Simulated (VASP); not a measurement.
Here is the system:

```xyz
59
Lattice="7.8922 0.0000 0.0000 0.0000 7.8922 0.0000 0.0000 0.0000 11.8382" Properties=species:S:1:pos:R:3 pbc="T T T"
Sr     7.8811     7.8722     0.0201
Sr     0.1465     0.1592     4.0582
Sr     0.1069     0.0846     7.7460
Sr     7.8805     3.9667    11.8291
Sr     0.1433     3.8495     4.0680
Sr     0.1081     3.7848     7.7609
Sr     3.9644     7.8717     0.0038
Sr     3.8337     0.1591     4.0741
Sr     3.8069     0.0818     7.7602
Sr     3.9647     3.9662    11.8123
Sr     3.8414     3.8485     4.0841
Sr     3.8095     3.7858     7.7755
Ti     2.0546     2.0837     1.9407
Ti     1.9099     1.8577     9.8865
Ti     2.0823     6.0231     2.0077
Ti     1.9805     5.9118     5.9034
Ti     1.8919     5.8114     9.8087
Ti     6.0005     2.0950     2.0112
Ti     5.9183     1.9453     5.9066
Ti     5.8559     1.8459     9.8092
Ti     6.0142     6.0269     2.0399
Ti     5.9258     5.8771     5.8869
Ti     5.8548     5.8084     9.7600
O      1.8846     7.8621     1.8878
O      7.8581     1.8330     1.9139
O      1.9670     1.9764     0.0003
O      1.9677     7.7845     5.9283
O      7.7982     1.9890     5.9044
O      1.9746     1.9500     3.7894
O      2.0392     7.8916     9.9342
O      0.0013     2.1201     9.9325
O      1.9653     1.9966     8.0455
O      1.8827     3.9490     1.9103
O      7.8552     5.7893     1.9023
O      1.9630     5.9177     0.0035
O      1.9784     4.0513     5.9079
O      7.8592     5.9387     5.9432
O      1.9598     5.9114     3.9005
O      2.0385     3.9775     9.9554
O      0.0118     6.0526     9.9366
O      1.9756     5.9304     7.9360
O      5.8433     7.8675     1.8751
O      3.9397     1.8319     1.9044
O      5.9196     1.9752     0.0030
O      5.9256     0.0082     5.9331
O      4.0350     1.9749     5.9283
O      5.8831     1.9792     3.9016
O      5.9682     0.0152     9.9693
O      3.9728     2.1184     9.9215
O      5.9484     1.9824     7.9374
O      5.8445     3.9350     1.8784
O      3.9302     5.7877     1.9040
O      5.9138     5.9226     0.0090
O      5.9062     3.9580     5.9290
O      3.9631     5.9502     5.9336
O      5.9061     5.9159     3.9558
O      5.9699     3.9760     9.9732
O      3.9707     6.0509     9.9434
O      5.9151     5.9353     7.8934
```
Cell charge +2.

Method: PBE GGA, VASP's PBE PAW potentials (set 64) (plane waves; VASP). Settings: PREC = Normal, LREAL = Auto, ISYM = 0, NELECT = 378.0, EDIFF = 1E-5, 400 eV cut-off, 1×1×1 Γ-centred mesh, Gaussian smearing of 0.050 eV, potentials Sr_sv Ti O.

At this cut-off the stress carries a Pulay error, which pulls relaxed volumes low. The cell is charged, with a uniform compensating background. The supercell is sampled at Γ alone, which is coarse: total energies, pressure and levels can be off, energies of defects by several tenths of an eV.

### Question
The ions are relaxed. What does this cell relax into?

### Answer

```xyz
59
Lattice="7.8922 0.0000 0.0000 0.0000 7.8922 0.0000 0.0000 0.0000 11.8382" Properties=species:S:1:pos:R:3 pbc="T T T"
Sr     0.0247     0.0261    11.7919
Sr     0.1155     0.1137     3.9693
Sr     0.0431     0.0425     7.7076
Sr     0.0233     4.0008    11.7745
Sr     0.1191     3.8648     3.9734
Sr     0.0519     3.8111     7.7154
Sr     3.9992     0.0236    11.7728
Sr     3.8615     0.1255     3.9787
Sr     3.8148     0.0468     7.7229
Sr     3.9957     3.9957    11.7631
Sr     3.8668     3.8681     3.9820
Sr     3.8201     3.8215     7.7341
Ti     2.0239     2.0257     1.8853
Ti     1.9294     1.9270     9.7790
Ti     2.0560     5.9713     1.8890
Ti     1.9695     5.9107     5.7843
Ti     1.9201     5.8779     9.7357
Ti     5.9714     2.0563     1.8882
Ti     5.9093     1.9708     5.7847
Ti     5.8807     1.9213     9.7364
Ti     5.9870     5.9913     1.8959
Ti     5.9098     5.9100     5.7776
Ti     5.8787     5.8781     9.7078
O      1.8178     7.8387     2.0132
O      7.8359     1.8216     2.0218
O      1.9565     1.9667     0.0261
O      1.9585     7.8028     5.8480
O      7.8032     1.9609     5.8364
O      2.0023     1.9878     3.8173
O      2.1096     0.0426     9.9737
O      0.0401     2.1246     9.9723
O      1.9616     1.9698     7.9775
O      1.8146     3.9094     1.9777
O      7.8489     5.7880     2.0966
O      1.9732     5.9141     0.0456
O      1.9534     4.0258     5.9336
O      7.8717     5.9108     6.0194
O      1.9745     5.8586     3.9333
O      2.1071     4.0053     9.9473
O      0.0453     6.0428     9.9885
O      1.9618     5.9772     7.9254
O      5.7947     7.8515     2.1022
O      3.9089     1.8105     1.9633
O      5.9155     1.9767     0.0442
O      5.9135     7.8733     6.0164
O      4.0261     1.9509     5.9520
O      5.8383     1.9833     3.9344
O      6.0298     0.0516     9.9939
O      4.0012     2.1165     9.9397
O      5.9902     1.9603     7.9264
O      5.7844     3.9099     2.0640
O      3.9082     5.7827     2.0667
O      5.9207     5.9286     0.0736
O      5.9107     3.9452     6.0579
O      3.9448     5.9105     6.0532
O      5.8731     5.8696     3.9895
O      6.0251     3.9989     9.9761
O      3.9926     6.0394     9.9714
O      5.9417     5.9498     7.9266
```
Cell charge +2.

### Question
How much energy does the relaxation gain?

### Answer
The energy (σ→0) changes by -12.3 meV/atom, in 41 ionic steps. The first 25 are listed; the run ends at -456.2071 eV with a max force of 0.025 eV/Å.

| step | E(σ→0) (eV) | max force (eV/Å) | pressure (GPa) | volume (Å³) |
|---|---|---|---|---|
| 1 | -455.4798 | 0.330 | -3.61 | 737.36 |
| 2 | -455.5303 | 0.294 | -3.76 | 737.36 |
| 3 | -455.5423 | 0.457 | -3.86 | 737.36 |
| 4 | -455.5756 | 0.505 | -3.86 | 737.36 |
| 5 | -455.6524 | 0.642 | -3.81 | 737.36 |
| 6 | -455.6396 | 1.016 | -3.49 | 737.36 |
| 7 | -455.6802 | 0.743 | -3.72 | 737.36 |
| 8 | -455.7203 | 0.758 | -3.66 | 737.36 |
| 9 | -455.8118 | 0.595 | -3.39 | 737.36 |
| 10 | -455.6769 | 2.025 | -2.57 | 737.36 |
| 11 | -455.8270 | 0.608 | -3.28 | 737.36 |
| 12 | -455.9047 | 0.454 | -3.37 | 737.36 |
| 13 | -455.9776 | 0.711 | -3.48 | 737.36 |
| 14 | -456.0418 | 0.401 | -3.60 | 737.36 |
| 15 | -456.0681 | 0.772 | -3.75 | 737.36 |
| 16 | -456.0703 | 0.594 | -3.72 | 737.36 |
| 17 | -456.1136 | 0.365 | -3.72 | 737.36 |
| 18 | -456.1275 | 0.643 | -3.67 | 737.36 |
| 19 | -456.1342 | 0.448 | -3.69 | 737.36 |
| 20 | -456.1660 | 0.169 | -3.61 | 737.36 |
| 21 | -456.1683 | 0.238 | -3.57 | 737.36 |
| 22 | -456.1802 | 0.135 | -3.62 | 737.36 |
| 23 | -456.1803 | 0.226 | -3.64 | 737.36 |
| 24 | -456.1887 | 0.145 | -3.63 | 737.36 |
| 25 | -456.1890 | 0.177 | -3.62 | 737.36 |

The cell is a supercell with a defect, built from SrTiO3 (cubic perovskite, the ideal cubic form; the compound is cubic at room temperature and distorts at low temperature): vac_Ti, charge +2. This is an unusual charge state: a titanium vacancy is an acceptor and normally takes up electrons, while here the valence band is left with holes. The run is not spin-polarised, so no state with unpaired spins was tried.
